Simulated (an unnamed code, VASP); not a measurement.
# As2S3 (relaxed from arsenic sulfide glass) in two plane-wave programs, part 2 of 3

Wanted: the spread between two codes on one cell, functional and k mesh. Of the first pair: The structure shown is the end of the unnamed-code relaxation below.

VASP 6.6.1 and the unnamed code.

So far: Starting point; the unnamed code: relaxation, PBE.

## Step 3: VASP: single point, PBE, cell relaxed in part, pair 1

Level of this step: PBE; plane waves and PAW (As, S) (VASP).

The same cell, functional, mesh and smearing now go to VASP, with its own data sets.

Lines of VASP's logs that name or quote its potential files are left out.

Contents of INCAR:

```
SYSTEM = As2S3
PREC = Accurate
ENCUT = 500
EDIFF = 1E-06
NELM = 120
ISMEAR = -1
SIGMA = 0.05
LREAL = Auto
ALGO = Normal
GGA = PE
NBANDS = 176
LORBIT = 11
LWAVE = .FALSE.
LCHARG = .FALSE.
ISIF = 2
LASPH = .TRUE.
GGA_COMPAT = .FALSE.
EFERMI = MIDGAP
NCORE = 2
```

Contents of POSCAR:

```
As2S3
1.0
   11.8186200000      0.0000000000      0.0000000000
    0.0000000000     11.2779500000      0.0000000000
    0.0000000000      0.0000000000     11.9928700000
As S
20 30
Direct
    0.2375200000      0.8770700000      0.2717300000
    0.6850800000      0.0166500000      0.3440100000
    0.5929400000      0.3557300000      0.5431800000
    0.2242700000      0.7195600000      0.5453100000
    0.4902900000      0.6394500000      0.5388600000
    0.1750700000      0.2149600000      0.2558600000
    0.9773200000      0.1889500000      0.7599200000
    0.1181300000      0.4610800000      0.9814600000
    0.8293100000      0.5553700000      0.8365900000
    0.4618500000      0.0799500000      0.9274000000
    0.8592100000      0.8642200000      0.7312900000
    0.6618100000      0.5642400000      0.0646300000
    0.1002600000      0.4683100000      0.5659700000
    0.9686300000      0.6266000000      0.9802100000
    0.6826200000      0.2488400000      0.7083000000
    0.5842800000      0.3975600000      0.8294600000
    0.5307500000      0.9504400000      0.6968200000
    0.8584700000      0.8842700000      0.1401600000
    0.1063500000      0.0198300000      0.1793200000
    0.4931900000      0.9383400000      0.4106700000
    0.1320400000      0.2808400000      0.7589600000
    0.5523200000      0.7486100000      0.3876800000
    0.2189700000      0.5715900000      0.6794500000
    0.8742400000      0.7080500000      0.2436800000
    0.8634000000      0.3245700000      0.6835000000
    0.8615000000      0.5671400000      0.1343700000
    0.9044900000      0.6657600000      0.6992800000
    0.4620300000      0.7559300000      0.6929300000
    0.6741400000      0.9383400000      0.1690300000
    0.1917600000      0.5039000000      0.1541400000
    0.9846600000      0.9252100000      0.5920800000
    0.1495200000      0.8910700000      0.6332300000
    0.0835400000      0.6343100000      0.4473900000
    0.6601100000      0.5429100000      0.5709500000
    0.0186800000      0.2962600000      0.0412500000
    0.6215700000      0.9862400000      0.8629700000
    0.0042600000      0.3055200000      0.2124600000
    0.9465900000      0.9797800000      0.2829300000
    0.6351700000      0.2092000000      0.2984300000
    0.1578700000      0.1998200000      0.4445200000
    0.6933300000      0.6787400000      0.9155100000
    0.2453100000      0.3514600000      0.4908800000
    0.4039100000      0.9783200000      0.2450200000
    0.4433900000      0.2632800000      0.8222600000
    0.3503700000      0.9830200000      0.8146900000
    0.2258800000      0.7899500000      0.0984700000
    0.6723300000      0.3733200000      0.0033900000
    0.3093500000      0.6282600000      0.1057300000
    0.7210800000      0.9034500000      0.6115900000
    0.7285700000      0.3011300000      0.4143700000
```

Contents of KPOINTS:

```
Automatic mesh
0
Gamma
1 1 1
0 0 0
```

Potentials, in the order of the species: As and S (PBE family, release 64).

Command:

```bash
$ mpirun -np 8 vasp_gam
```

Numbers of over 12 decimals in the logs are rounded to 6 here.

The program printed:

```text
[banner, memory and clock lines left out]
running    8 mpi-ranks, on    1 nodes
[...]
LDA part: xc-table for (Slater+PW92), standard interpolation
 POSCAR, INCAR and KPOINTS ok, starting setup
[...]
entering main loop
       N       E                     dE             d eps       ncg     rms          rms(c)
DAV:   1     0.230743372763E+04    0.23074E+04   -0.12193E+05   352   0.135E+03
DAV:   2     0.877690843492E+02   -0.22197E+04   -0.21272E+04   456   0.247E+02
DAV:   3    -0.210956253541E+03   -0.29873E+03   -0.29431E+03   416   0.948E+01
DAV:   4    -0.223915284566E+03   -0.12959E+02   -0.12835E+02   464   0.216E+01
[...]
DAV:  16    -0.218512512606E+03   -0.10240E-05   -0.68742E-05   432   0.174E-02    0.478E-02
DAV:  17    -0.218512512603E+03    0.36507E-08   -0.19448E-05   432   0.819E-03    0.242E-02
DAV:  18    -0.218512513506E+03   -0.90282E-06   -0.27303E-06   296   0.466E-03
   1 F= -.21851251E+03 E0= -.21851251E+03  d E =-.138226E-04
```

OUTCAR, selected parts (step 3):

```text
  Total       -0.2956034     -0.6224257     -0.1545480      0.8447917     -1.6224032      0.4379157
  in kB       -0.2962783     -0.6238469     -0.1549009      0.8467206     -1.6261077      0.4389156
  external PRESSURE =      -0.3583420 kB  Pullay stress =       0.0000000 kB

 POSITION                                       TOTAL-FORCE (eV/Angst)
 -----------------------------------------------------------------------------------
      2.80716      9.89155      3.25882         0.025083     -0.052372      0.057945
      8.09670      0.18778      4.12567         0.031686      0.004811      0.008290
      7.00773      4.01191      6.51429        -0.024844      0.013535     -0.014510
      2.65056      8.11516      6.53983         0.024100      0.008295     -0.009528
      5.79455      7.21169      6.46248        -0.033408     -0.014250     -0.001180
      2.06909      2.42431      3.06850         0.018793      0.033611      0.012876
     11.55057      2.13097      9.11362         0.012202     -0.039741      0.019873
      1.39613      5.20004     11.77052         0.038178     -0.000199     -0.019649
      9.80130      6.26344     10.03312        -0.027757     -0.004399     -0.043992
      5.45843      0.90167     11.12219         0.003334     -0.000566      0.014980
     10.15468      9.74663      8.77027         0.001209      0.020550      0.036091
      7.82168      6.36347      0.77510        -0.025854     -0.005839      0.007334
      1.18493      5.28158      6.78760        -0.018783     -0.021170      0.003828
     11.44787      7.06676     11.75553         0.023259      0.046510      0.040815
[...]
-----------------------------------------------------------------------------------
    total drift:                               -0.021098     -0.003572      0.007103

  FREE ENERGIE OF THE ION-ELECTRON SYSTEM (eV)
  ---------------------------------------------------
  free  energy   TOTEN  =      -218.5125135056 eV

  energy  without entropy=     -218.5124996830  energy(sigma->0) =     -218.51250659

[... 3 further parts left out ...]
[key lines of the parts left out:]
E-fermi :   1.4602
```

The run ends at a pressure of -0.04 GPa, with forces up to 0.16 eV/Å.

## Step 4: Side by side

Known differences besides the potentials themselves: the data sets hold 480 valence electrons in the unnamed code (on its default PAW (the set named soft_2) files) and 280 in VASP; the cutoff is 300 eV in the unnamed code and 500 eV in VASP (PREC = Accurate, projectors in real space); the unnamed code's pressure holds a Pulay correction, VASP's none; the unnamed code's log warns that its cutoff lies below the recommended one. Total energies have different zeros and are not compared.

Both answers:

```csv
quantity,unnamed code,VASP,difference
pressure (GPa),0.02,-0.04,+0.05
gap on the k mesh (eV),1.240,1.241,0.000
```

Forces on 8 of the 50 atoms, those with the largest forces and the largest differences (eV/Å; atoms numbered as in POSCAR):

```csv
atom,"unnamed code x, y, z","VASP x, y, z"
S24,"0.001, -0.019, -0.001","-0.013, -0.112, -0.073"
S31,"-0.006, 0.004, -0.015","0.118, -0.022, 0.010"
S32,"0.012, 0.007, 0.022","-0.115, 0.022, -0.007"
S35,"-0.003, 0.010, 0.026","-0.009, 0.011, 0.157"
S37,"0.002, -0.010, -0.015","0.006, -0.012, -0.137"
S40,"0.007, 0.003, -0.018","0.062, 0.109, 0.026"
S42,"-0.010, -0.013, -0.015","-0.066, -0.114, -0.058"
S48,"0.008, 0.003, -0.015","-0.121, 0.020, 0.014"
```

The forces differ by 39 meV/Å r.m.s., where the r.m.s. force is 0.012 eV/Å in the unnamed code and 0.041 eV/Å in VASP: the atoms lie near their places of rest in the unnamed code, so a percentage would say little (all taken over all components). A gap on the mesh is an upper bound, since the band edges may lie between its points.

## Step 5: unnamed code: relaxation, PBE

The two programs are compared at the cell with which this relaxation starts, whose forces are those of its first step. The cell compared in this pair holds 1282.28 Å³, against 1598.53 Å³ for the pair before.

The structure compared here is the start of the unnamed-code relaxation; VASP solves that cell, so the two are compared at the walk's first step.

Contents of input.yaml:

```yaml
crystal:
  lattice:
    - [10.8641, 0.0, 0.0]
    - [0.0, 10.8641, 0.0]
    - [0.0, 0.0, 10.8641]
  atoms:
    - { symbol: As, position: [0.21903, 0.8482, 0.237] }
    - { symbol: As, position: [0.70453, 0.00372, 0.33524] }
    - { symbol: As, position: [0.58242, 0.3192, 0.54525] }
    - { symbol: As, position: [0.18049, 0.70601, 0.54923] }
    - { symbol: As, position: [0.43903, 0.62165, 0.53751] }
    - { symbol: As, position: [0.23822, 0.19339, 0.23744] }
    - { symbol: As, position: [0.00679, 0.17294, 0.79778] }
    - { symbol: As, position: [0.16443, 0.44449, 0.9628] }
    - { symbol: As, position: [0.82981, 0.57953, 0.8228] }
    - { symbol: As, position: [0.44042, 0.11595, 0.95304] }
    - { symbol: As, position: [0.84029, 0.90415, 0.7435] }
    - { symbol: As, position: [0.67583, 0.5579, 0.11324] }
    - { symbol: As, position: [0.08832, 0.42037, 0.55384] }
    - { symbol: As, position: [0.01985, 0.64563, 0.95064] }
    - { symbol: As, position: [0.68204, 0.24752, 0.7441] }
    - { symbol: As, position: [0.58192, 0.426, 0.84346] }
    - { symbol: As, position: [0.46014, 0.94861, 0.71575] }
    - { symbol: As, position: [0.86789, 0.90267, 0.08213] }
    - { symbol: As, position: [0.13206, 0.01328, 0.11643] }
    - { symbol: As, position: [0.50813, 0.92394, 0.42243] }
    - { symbol: S, position: [0.15789, 0.29199, 0.76015] }
    - { symbol: S, position: [0.54477, 0.72305, 0.37651] }
    - { symbol: S, position: [0.15782, 0.54775, 0.6941] }
    - { symbol: S, position: [0.95114, 0.77181, 0.20969] }
    - { symbol: S, position: [0.88858, 0.30536, 0.70378] }
    - { symbol: S, position: [0.94548, 0.59268, 0.13785] }
    - { symbol: S, position: [0.82595, 0.71175, 0.65664] }
    - { symbol: S, position: [0.43491, 0.73628, 0.72385] }
    - { symbol: S, position: [0.65835, 0.9203, 0.15085] }
    - { symbol: S, position: [0.25013, 0.47512, 0.15862] }
    - { symbol: S, position: [0.00685, 0.9871, 0.62247] }
    - { symbol: S, position: [0.1201, 0.859, 0.70206] }
    - { symbol: S, position: [0.04681, 0.60146, 0.42903] }
    - { symbol: S, position: [0.61094, 0.51784, 0.60036] }
    - { symbol: S, position: [0.00748, 0.32039, 0.03905] }
    - { symbol: S, position: [0.57326, 0.96475, 0.89573] }
    - { symbol: S, position: [0.05696, 0.31147, 0.22948] }
    - { symbol: S, position: [0.9477, 0.02942, 0.21957] }
    - { symbol: S, position: [0.61792, 0.19639, 0.29715] }
    - { symbol: S, position: [0.23383, 0.1658, 0.44541] }
    - { symbol: S, position: [0.68709, 0.67915, 0.95331] }
    - { symbol: S, position: [0.27087, 0.35791, 0.46383] }
    - { symbol: S, position: [0.40267, 0.96511, 0.2342] }
    - { symbol: S, position: [0.42928, 0.28989, 0.80209] }
    - { symbol: S, position: [0.28196, 0.02491, 0.85744] }
    - { symbol: S, position: [0.25025, 0.7542, 0.05315] }
    - { symbol: S, position: [0.63212, 0.37202, 0.05087] }
    - { symbol: S, position: [0.36741, 0.60416, 0.0828] }
    - { symbol: S, position: [0.6861, 0.96376, 0.61843] }
    - { symbol: S, position: [0.72148, 0.32147, 0.39021] }
kpoints:
  mp_grid: { grid: [1, 1, 1] }
hamiltonian:
  xc: pbe
scf:
  occupations: { method: fermi_dirac, width: 0.05 }
output:
  forces: true
  stress: true
relax:
  f_tol: 0.04
  max_steps: 90
  cell: { stress_tol: 0.1, fix: [alpha, beta, gamma] }
```

Command:

```bash
$ dft run input.yaml --threads 8 --pin off --max-ram 15360MiB --backend cpu --events-out ev --progress --plain --runs-dir out
```

The program printed:

```text
[...]
Crystal: 50 atoms, lattice volume = 1282.275 Å³
Basis set: ecut = 420 eV, 25173 PW (Γ), exchange–correlation on 150×150×150 points (8 copies of the dense FFT grid, shifted against one another)
Bands: 290, of which v1, the nominal top of the filled ones, is band 240 counted from 1 (239 counted from 0)
Symmetry: 1 space group operations
[...]
k-points: 1
[...]
- { symbol: S, position: [0.861500, 0.567144, 0.134373] }
    - { symbol: S, position: [0.904494, 0.665764, 0.699281] }
    - { symbol: S, position: [0.462034, 0.755931, 0.692933] }
[...]
- { symbol: S, position: [0.672326, 0.373322, 0.00338594] }
    - { symbol: S, position: [0.309349, 0.628265, 0.105725] }
    - { symbol: S, position: [0.721084, 0.903447, 0.611588] }
    - { symbol: S, position: [0.728572, 0.301134, 0.414367] }
[key lines of the parts left out:]
SCF converged after 4 iterations
Free energy (F): -124185.974170 eV
Fermi energy:    3.345916 eV
P = ⅓ Tr σ = -0.0139 GPa (-0.139 kbar)
```

It took 62 s on 8 threads of Intel Xeon 6975P-C (Granite Rapids), shared host; peak memory 1.7 GiB.

## Step 6: VASP: single point, PBE, start cell, pair 2

The same cell, functional, mesh and smearing now go to VASP, with its own data sets.

INCAR: that of step 3 with these lines changed.

```diff
@@ -2,3 +2,3 @@
 PREC = Accurate
-ENCUT = 500
+ENCUT = 400
 EDIFF = 1E-06
```

Contents of POSCAR:

```
As2S3
1.0
   10.8641000000      0.0000000000      0.0000000000
    0.0000000000     10.8641000000      0.0000000000
    0.0000000000      0.0000000000     10.8641000000
As S
20 30
Direct
    0.2190333300      0.8481972736      0.2370007640
    0.7045314384      0.0037186697      0.3352417596
    0.5824228422      0.3191980928      0.5452545540
    0.1804935522      0.7060133835      0.5492309533
    0.4390331459      0.6216529671      0.5375134618
    0.2382157749      0.1933892361      0.2374425861
    0.0067930155      0.1729365525      0.7977835256
    0.1644314761      0.4444914903      0.9628040979
    0.8298064267      0.5795325890      0.8228017047
    0.4404230447      0.1159507000      0.9530379875
    0.8402904981      0.9041522077      0.7435038337
    0.6758314080      0.5579017130      0.1132445394
    0.0883184065      0.4203661601      0.5538424720
    0.0198543828      0.6456310233      0.9506355796
    0.6820445320      0.2475216539      0.7441021346
    0.5819165877      0.4259993925      0.8434568901
    0.4601393581      0.9486105614      0.7157518800
    0.8678859731      0.9026702626      0.0821328964
    0.1320587992      0.0132822783      0.1164293407
    0.5081322889      0.9239421581      0.4224279968
    0.1578869856      0.2919892122      0.7601458013
    0.5447667087      0.7230511501      0.3765061073
    0.1578225532      0.5477490082      0.6941025948
    0.9511418341      0.7718080651      0.2096906324
    0.8885779770      0.3053635368      0.7037766589
    0.9454809878      0.5926767979      0.1378485102
    0.8259496875      0.7117478668      0.6566397585
    0.4349094725      0.7362782007      0.7238519528
    0.6583518193      0.9202971254      0.1508454451
    0.2501265636      0.4751244926      0.1586233558
    0.0068482433      0.9871043161      0.6224721790
    0.1201019873      0.8590035070      0.7020553935
    0.0468055338      0.6014580131      0.4290277151
    0.6109387800      0.5178431715      0.6003626623
    0.0074833626      0.3203854898      0.0390460323
    0.5732642373      0.9647462744      0.8957299730
    0.0569582386      0.3114662052      0.2294805828
    0.9476993032      0.0294179914      0.2195671984
    0.6179158881      0.1963899449      0.2971530085
    0.2338343719      0.1658029657      0.4454119531
    0.6870886682      0.6791542788      0.9533141263
    0.2708737953      0.3579127585      0.4638304139
    0.4026656603      0.9651144596      0.2342025570
    0.4292762401      0.2898905570      0.8020912915
    0.2819561676      0.0249077236      0.8574387202
    0.2502462238      0.7541996116      0.0531475226
    0.6321186292      0.3720234534      0.0508739794
    0.3674119347      0.6041641737      0.0827956296
    0.6861037730      0.9637613792      0.6184313473
    0.7214771587      0.3214716359      0.3902117985
```

KPOINTS is that of step 3.

Command:

```bash
$ mpirun -np 8 vasp_gam
```

The program printed:

```text
[... set-up lines as in an earlier step ...]
 entering main loop
       N       E                     dE             d eps       ncg     rms          rms(c)
DAV:   1     0.209786384215E+04    0.20979E+04   -0.11231E+05   352   0.115E+03
DAV:   2     0.358755884686E+02   -0.20620E+04   -0.19708E+04   464   0.243E+02
DAV:   3    -0.209908798650E+03   -0.24578E+03   -0.24186E+03   408   0.878E+01
DAV:   4    -0.220216654012E+03   -0.10308E+02   -0.10190E+02   464   0.191E+01
[...]
DAV:  16    -0.215368556575E+03   -0.46345E-05   -0.10647E-05   480   0.617E-03    0.113E-02
DAV:  17    -0.215368559080E+03   -0.25050E-05   -0.19195E-06   264   0.303E-03    0.403E-03
DAV:  18    -0.215368559440E+03   -0.36030E-06   -0.47249E-07   248   0.149E-03
   1 F= -.21536856E+03 E0= -.21536849E+03  d E =-.135064E-03
```

From OUTCAR (step 6):

```text
  Total       15.9024826     16.9728906     15.0034028      1.5315643      0.2941434     -1.1820111
  in kB       19.8698344     21.2072878     18.7464521      1.9136590      0.3675264     -1.4768993
  external PRESSURE =      19.9411914 kB  Pullay stress =       0.0000000 kB

 POSITION                                       TOTAL-FORCE (eV/Angst)
 -----------------------------------------------------------------------------------
      2.37960      9.21490      2.57480         0.483388     -0.061904      0.561227
      7.65410      0.04040      3.64210         0.143838      0.143182      0.225794
      6.32750      3.46780      5.92370        -0.395590     -0.218709      0.309688
      1.96090      7.67020      5.96690        -0.247785     -0.219953     -0.173808
      4.76970      6.75370      5.83960         0.255922      0.566215     -0.072224
      2.58800      2.10100      2.57960         0.081260     -0.436732     -0.609811
      0.07380      1.87880      8.66720        -0.505360     -0.668883      0.443356
      1.78640      4.82900     10.46000         0.047920      0.243123      0.229009
      9.01510      6.29610      8.93900         0.039415     -0.042367     -0.281427
      4.78480      1.25970     10.35390        -0.476862      0.162141     -0.022653
      9.12900      9.82280      8.07750        -0.614171     -0.141272     -0.837670
      7.34230      6.06110      1.23030         0.282062      0.153854      0.933236
      0.95950      4.56690      6.01700        -0.670949     -0.509697     -0.752712
      0.21570      7.01420     10.32780         0.059671     -0.109003     -0.357623
[...]
-----------------------------------------------------------------------------------
    total drift:                                0.000047     -0.007972      0.017428

  FREE ENERGIE OF THE ION-ELECTRON SYSTEM (eV)
  ---------------------------------------------------
  free  energy   TOTEN  =      -215.3685594399 eV

  energy  without entropy=     -215.3684243758  energy(sigma->0) =     -215.36849191

[... 1 part as in an earlier step ...]

[... 2 further parts left out ...]
[key lines of the parts left out:]
E-fermi :   3.0563
```

The run ends at a pressure of 1.99 GPa, with forces up to 1.7 eV/Å.

## Step 7: Comparison

What differs besides the data sets and the points named for the pairs above, as far as they apply: the data sets hold 480 valence electrons in the unnamed code (on its default PAW (the set named soft_2) files) and 280 in VASP; the cutoff is 420 eV in the unnamed code and 400 eV in VASP (PREC = Accurate, projectors in real space). Total energies have different zeros and are not compared.

Forces on 10 of the 50 atoms, those with the largest forces and the largest differences (eV/Å; atoms numbered as in POSCAR):

```csv
atom,"unnamed code x, y, z","VASP x, y, z"
As11,"-0.626, -0.150, -0.861","-0.614, -0.141, -0.838"
As13,"-0.644, -0.491, -0.737","-0.671, -0.510, -0.753"
As18,"-1.183, 0.484, -1.092","-1.197, 0.492, -1.148"
S21,"0.957, 0.179, -0.443","0.978, 0.195, -0.451"
S23,"0.726, 0.922, 0.539","0.736, 0.939, 0.566"
S24,"0.096, -0.819, 1.278","0.107, -0.940, 1.271"
S32,"0.171, -0.067, -0.149","0.085, 0.021, -0.199"
S35,"0.357, -0.249, 1.007","0.370, -0.260, 1.096"
S39,"-0.187, -0.469, -0.411","-0.122, -0.363, -0.345"
S50,"0.452, -0.002, 0.105","0.395, -0.097, 0.024"
```

The forces differ by 38 meV/Å r.m.s., which is 8.9 % of the r.m.s. force of 0.426 eV/Å (both taken over all components).

(Part 2 of 3 ends here.)

[Lines on the potential files, build, host, timing and source positions are cut from VASP's logs without a mark.]

[Logs are printed without paths, hosts, clocks, repeated set-up lines and the standing remarks that a program may print on its own settings, such as how far it seeks lower states.]

[Hosts, paths, dates, database ids (printed as entryN), source tags and the programs' standing remarks are cut or masked in the printed files.]

[VASP runs that did not converge can be left out without a line of their own.]
